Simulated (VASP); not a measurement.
TiSe:

```
CELL_PARAMETERS angstrom
3.40340 0.00000 0.00000
0.00000 3.40340 0.00000
0.00000 0.00000 3.40340
ATOMIC_POSITIONS crystal
Ti 0.00000 0.00000 0.00000
Se 0.50000 0.50000 0.50000
```

The cell comes from a database or a generator and needn't be the stable form of this composition.

Base run:

```yaml
Program: VASP 6.6.1
Functional: PBE
Potentials_or_basis: VASP PAW PBE potentials, release 64 (Ti_sv, Se)
Cutoff: 520 eV
k_mesh: 6 × 6 × 6
Occupations: gaussian, width 0.05 eV
Spin: collinear spin, ferromagnetic start
Starting_moments: "[1.0, 0.0] μB"
```

Its results: pressure -14.0 GPa.

The run is repeated on the same cell with these changes: further incar settings from ALGO = Normal; EDIFF = 1e-06; NBANDS = 20 to ALGO = Fast; EDIFF = 1e-06; NBANDS = 20; fixed moment from none to 2 μB. What comes out?

Pressure -8.4 GPa; site moments Ti +1.55; Se -0.10 μB.

Caveats: the total moment is fixed, so each spin has its own Fermi level (some runs).

Cost: of two timed runs behind this (PBE single point; inputs of 2 atoms), the shorter took 21 s of wall time and the longer 26 s, on one MPI rank of AMD EPYC 9R45 (Zen 5). Launch command: `mpirun -np 1 vasp_std > vasp.out`. The hosts were shared with other jobs.
